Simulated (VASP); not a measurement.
Consider the following.

```
CELL_PARAMETERS angstrom
      0.00000     3.23500     3.23500
      3.23500     0.00000     3.23500
      3.23500     3.23500     0.00000
ATOMIC_POSITIONS crystal
  Sr 0.00000 0.00000 0.00000
  Te 0.50000 0.50000 0.50000
```

Computed with PBE GGA with D3 dispersion (Becke-Johnson damping), VASP's PBE PAW potentials (set 64) (plane waves; VASP). Run with 400 eV cut-off, 7×7×7 Γ-centred mesh, Gaussian smearing of 0.050 eV, potentials Sr_sv Te.

Energy and stress use the plane-wave basis of the starting cell.

Q: The ions, cell shape and volume are relaxed. Give the cell that the relaxation ends in.

A: 
```
CELL_PARAMETERS angstrom
      0.00000     3.31124     3.31124
      3.31124     0.00000     3.31124
      3.31124     3.31124     0.00000
ATOMIC_POSITIONS crystal
  Sr 0.00000 0.00000 0.00000
  Te 0.50000 0.50000 0.50000
```
Space group Fm-3m (225), at a tolerance of 0.03 Å.

Q: How do energy and volume change from the first to the last step?

A: The energy (σ→0) changes by -21.0 meV/atom and the volume by +7.2 %, in 3 ionic steps.

The structure comes from a measured SrTe entry (Fm-3m) of the Crystallography Open Database, whose cell is clearly smaller than the accepted one of rock-salt SrTe at ambient conditions. The expansion on relaxing therefore mostly reflects this poor starting cell and isn't the functional's error. Symmetry was kept, so distortions that lower it aren't found.
